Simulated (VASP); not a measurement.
Computed with PBE GGA, VASP's PBE PAW potentials (set 64) (plane waves; VASP).

VASP ran on this input.

KPOINTS:
```
Automatic mesh
0
Gamma
14 14 2
0 0 0
```

INCAR:
```
ENCUT = 400   ! plane-wave cut-off (eV)
LASPH = .TRUE.   ! aspherical one-centre terms
NELM = 100   ! most electronic steps
SYSTEM = Ir, (111) planes slid
NELMIN = 4
SIGMA = 0.1   ! width (eV)
IBRION = 2   ! conjugate gradients
ISMEAR = 1   ! Methfessel-Paxton
ISIF = 2   ! forces and stress, cell fixed
LCHARG = .FALSE.
GGA = PE
LREAL = Auto   ! projection in real space or not
EDIFFG = -0.03
PREC = Normal
ALGO = Normal   ! blocked Davidson
NSW = 40   ! most ionic steps
LWAVE = .TRUE.
SYMPREC = 1E-4
EDIFF = 1E-5   ! SCF stop (eV)
LMAXMIX = 6   ! l cut-off of mixed one-centre charges
```

File POSCAR:
```
Ir, (111) planes slid
1
    2.7152900000     0.0000000000     0.0000000000
   -1.3576450000     2.3515100000     0.0000000000
    1.3576450000     0.7838370000    19.9532250000
Ir
9
Direct
 -0.0000670000  -0.0000330000   0.0001000000
  0.5925260000   0.2962630000   0.1112110000
  0.1851190000   0.5925590000   0.2223220000
  0.7777110000   0.8888560000   0.3334330000
  0.3703040000   0.1851520000   0.4445440000
 -0.0371040000   0.4814480000   0.5556560000
  0.5554890000   0.7777440000   0.6667670000
  0.1480810000   0.0740410000   0.7778780000
 -0.2593260000   0.3703370000   0.8889890000
```

POTCAR, in this order: Ir (PBE.64 set). Program: vasp_std.

The run wrote:

OSZICAR:
```
       N       E                     dE             d eps       ncg     rms          rms(c)
DAV:   1     0.798447260838E+03    0.79845E+03   -0.30275E+04 10224   0.137E+03
DAV:   2    -0.232605052549E+02   -0.82171E+03   -0.79319E+03 10240   0.480E+02
DAV:   3    -0.800930085397E+02   -0.56833E+02   -0.53173E+02 13904   0.118E+02
DAV:   4    -0.841645931011E+02   -0.40716E+01   -0.38033E+01 14272   0.284E+01
DAV:   5    -0.843466386188E+02   -0.18205E+00   -0.17554E+00 12960   0.454E+00    0.457E+01
DAV:   6    -0.812153126520E+02    0.31313E+01   -0.14697E+01 14032   0.254E+01    0.236E+01
DAV:   7    -0.203407192089E+03   -0.12219E+03   -0.72334E+02 20144   0.205E+02    0.128E+02
DAV:   8    -0.116323569191E+03    0.87084E+02   -0.20589E+02 15528   0.649E+01    0.579E+01
DAV:   9    -0.807514098867E+02    0.35572E+02   -0.96099E+01 18008   0.734E+01    0.216E+01
DAV:  10    -0.794973407415E+02    0.12541E+01   -0.33013E+01 16288   0.299E+01    0.732E+00
DAV:  11    -0.793665870641E+02    0.13075E+00   -0.53299E+00 15704   0.135E+01    0.268E+00
DAV:  12    -0.793852924756E+02   -0.18705E-01   -0.49814E-01 14928   0.501E+00    0.250E+00
DAV:  13    -0.793773012562E+02    0.79912E-02   -0.65885E-02 15256   0.223E+00    0.194E+00
DAV:  14    -0.793885490877E+02   -0.11248E-01   -0.16358E-01 17360   0.263E+00    0.198E+00
DAV:  15    -0.793711925018E+02    0.17357E-01   -0.17512E-01 18200   0.289E+00    0.866E-01
DAV:  16    -0.793713433653E+02   -0.15086E-03   -0.23517E-02 16744   0.100E+00    0.624E-01
DAV:  17    -0.793711220049E+02    0.22136E-03   -0.36448E-03 13120   0.273E-01    0.432E-01
DAV:  18    -0.793699609804E+02    0.11610E-02   -0.16716E-03 15328   0.240E-01    0.266E-01
DAV:  19    -0.793698130016E+02    0.14798E-03   -0.30575E-04 14328   0.105E-01    0.232E-01
DAV:  20    -0.793694876405E+02    0.32536E-03   -0.45341E-04 16128   0.134E-01    0.153E-01
DAV:  21    -0.793692953083E+02    0.19233E-03   -0.65593E-04 15328   0.146E-01    0.564E-02
DAV:  22    -0.793692927904E+02    0.25179E-05   -0.59220E-05 10728   0.517E-02
   1 F= -.79369293E+02 E0= -.79368618E+02  d E =-.793693E+02
       N       E                     dE             d eps       ncg     rms          rms(c)
DAV:   1    -0.793701055776E+02   -0.81027E-03   -0.11313E+00 10176   0.389E+00    0.147E-01
DAV:   2    -0.793724093797E+02   -0.23038E-02   -0.21415E-02 14080   0.832E-01    0.395E-01
DAV:   3    -0.793718427768E+02    0.56660E-03   -0.43739E-03 14696   0.496E-01    0.263E-01
DAV:   4    -0.793718745418E+02   -0.31765E-04   -0.52263E-04 14760   0.167E-01    0.258E-01
DAV:   5    -0.793719755069E+02   -0.10097E-03   -0.58780E-04 16592   0.165E-01    0.295E-01
DAV:   6    -0.793717686753E+02    0.20683E-03   -0.15910E-03 18000   0.268E-01    0.156E-01
DAV:   7    -0.793716766448E+02    0.92031E-04   -0.15490E-03 17224   0.270E-01    0.704E-02
DAV:   8    -0.793716284851E+02    0.48160E-04   -0.38068E-04 16544   0.138E-01    0.416E-02
DAV:   9    -0.793716273101E+02    0.11749E-05   -0.15030E-05  7040   0.306E-02
   2 F= -.79371627E+02 E0= -.79371051E+02  d E =-.233452E-02
       N       E                     dE             d eps       ncg     rms          rms(c)
DAV:   1    -0.793716394081E+02   -0.10923E-04   -0.13951E-02 10192   0.433E-01    0.252E-02
DAV:   2    -0.793716995831E+02   -0.60175E-04   -0.49506E-04 16256   0.137E-01    0.808E-02
DAV:   3    -0.793716617070E+02    0.37876E-04   -0.39196E-04 12544   0.137E-01    0.425E-02
DAV:   4    -0.793716541513E+02    0.75557E-05   -0.45349E-05  7536   0.528E-02
   3 F= -.79371654E+02 E0= -.79371067E+02  d E =-.236136E-02
       N       E                     dE             d eps       ncg     rms          rms(c)
DAV:   1    -0.793717554131E+02   -0.93706E-04   -0.60746E-02 10176   0.914E-01    0.395E-02
DAV:   2    -0.793721191734E+02   -0.36376E-03   -0.26428E-03 15856   0.306E-01    0.191E-01
DAV:   3    -0.793718406796E+02    0.27849E-03   -0.22321E-03 15576   0.326E-01    0.511E-02
DAV:   4    -0.793718341466E+02    0.65330E-05   -0.14048E-04 10152   0.911E-02    0.432E-02
DAV:   5    -0.793718355975E+02   -0.14509E-05   -0.25702E-05  7440   0.411E-02
   4 F= -.79371836E+02 E0= -.79371261E+02  d E =-.181446E-03
```

File OUTCAR:
```
------------------------ aborting loop because EDIFF is reached ----------------------------------------
  FORCE on cell =-STRESS in cart. coord.  units (eV):
  Direction    XX          YY          ZZ          XY          YZ          ZX
  --------------------------------------------------------------------------------------
  Total        7.9631948      7.9631940      7.5666751      0.0000000      0.0000001      0.0000000
  in kB      100.1432709    100.1432607     95.1567319      0.0000000      0.0000016      0.0000000
  external PRESSURE =      98.4810878 kB  Pullay stress =       0.0000000 kB
  volume of cell :      127.40
      direct lattice vectors                 reciprocal lattice vectors
     2.715290000  0.000000000  0.000000000     0.368284787  0.212629332 -0.033411478
    -1.357645000  2.351510000  0.000000000     0.000000000  0.425258664 -0.016705744
     1.357645000  0.783837000 19.953225000     0.000000000  0.000000000  0.050117212
 POSITION                                       TOTAL-FORCE (eV/Angst)
 -----------------------------------------------------------------------------------
      1.35764      2.35151      0.01175        -0.000000      0.000000      0.006060
      1.35764      0.78384      2.22344         0.000000      0.000000      0.008799
      0.00000      1.56767      4.43350        -0.000000      0.000000      0.020621
      1.35764      2.35151      6.65214        -0.000000      0.000000      0.003841
      1.35764      0.78384      8.87009        -0.000000      0.000000      0.000000
      2.71529      1.56767     11.08805        -0.000000     -0.000000     -0.003841
      1.35765      2.35151     13.30669         0.000000     -0.000000     -0.020621
      1.35764      0.78384     15.51675         0.000000     -0.000000     -0.008799
      2.71529      1.56767     17.72844         0.000000     -0.000000     -0.006060
 -----------------------------------------------------------------------------------
    total drift:                                0.000131     -0.000075      0.000547
  FREE ENERGIE OF THE ION-ELECTRON SYSTEM (eV)
  ---------------------------------------------------
  free  energy   TOTEN  =       -79.3718355975 eV

  energy  without entropy=      -79.3701103956  energy(sigma->0) =      -79.37126053

 reached required accuracy - stopping structural energy minimisation
```
(Selected blocks of OUTCAR.)

CONTCAR:
```
Ir, (111) planes slid
   1.00000000000000
     2.7152900000000000    0.0000000000000000    0.0000000000000000
    -1.3576450000000000    2.3515100000000002    0.0000000000000000
     1.3576450000000000    0.7838370000000000   19.9532249999999998
  Ir
     9
Direct
     0.9996071200179756    0.9998040600089865    0.0005888199730377
     0.5923783014496736    0.2961891507248404    0.1114325478254860
     0.1852038670421974    0.5926014335211001    0.2221946994367026
     0.7777417260368380    0.8888713630184177    0.3333869109447372
     0.3703039999999973    0.1851520000000022    0.4445440000000005
     0.9628652739631591    0.4814326369815796    0.5557020890552612
     0.5554041329578042    0.7777015664788998    0.6668943005632959
     0.1482286985503235    0.0741148492751640    0.7776564521745125
     0.7409998799820215    0.3704999399910108    0.8885001800269678
```

The cell is a supercell, built from Ir (fcc). VASP warned that the highest band is occupied, so more bands are needed.
